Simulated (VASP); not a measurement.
Data:

```
CELL_PARAMETERS angstrom
      1.82876    -3.16751     0.00000
      1.82876     3.16751     0.00000
      0.00000     0.00000     6.25689
ATOMIC_POSITIONS crystal
  Hf 0.00000 0.00000 0.00000
  S  0.33333 0.66667 0.23166
  S  0.66667 0.33333 0.76834
```

Calculation: MS2 meta-GGA, VASP's PBE PAW potentials (set 64) (plane waves; VASP). Settings: 520 eV cut-off, 7×7×4 Γ-centred mesh, Gaussian smearing of 0.050 eV, potentials Hf_pv S.

### Question
The ions and cell shape at fixed volume are relaxed. Which structure does the run end with?

### Answer

```
CELL_PARAMETERS angstrom
      1.81145    -3.13752     0.00000
      1.81145     3.13752     0.00000
      0.00000     0.00000     6.37709
ATOMIC_POSITIONS crystal
  Hf 0.00000 0.00000 0.00000
  S  0.33333 0.66667 0.22515
  S  0.66667 0.33333 0.77485
```
Space group P-3m1 (164), at a tolerance of 0.03 Å.

### Question
How much energy does the relaxation gain?

### Answer
The energy (σ→0) changes by -6.1 meV/atom, in 5 ionic steps.

```csv
step,E(σ→0) (eV),max force (eV/Å),pressure (GPa),volume (Å³)
1,-15.8495,0.372,-2.78,72.49
2,-15.8604,0.175,-1.75,72.49
3,-15.8645,0.039,-0.64,72.49
4,-15.8672,0.014,-0.37,72.49
5,-15.8678,0.005,-0.19,72.49
```

The compound is HfS2 in the 1T layered structure. This cell is one point of a volume scan, at 1.03 of the reference volume. Symmetry was kept, so distortions that lower it aren't found.
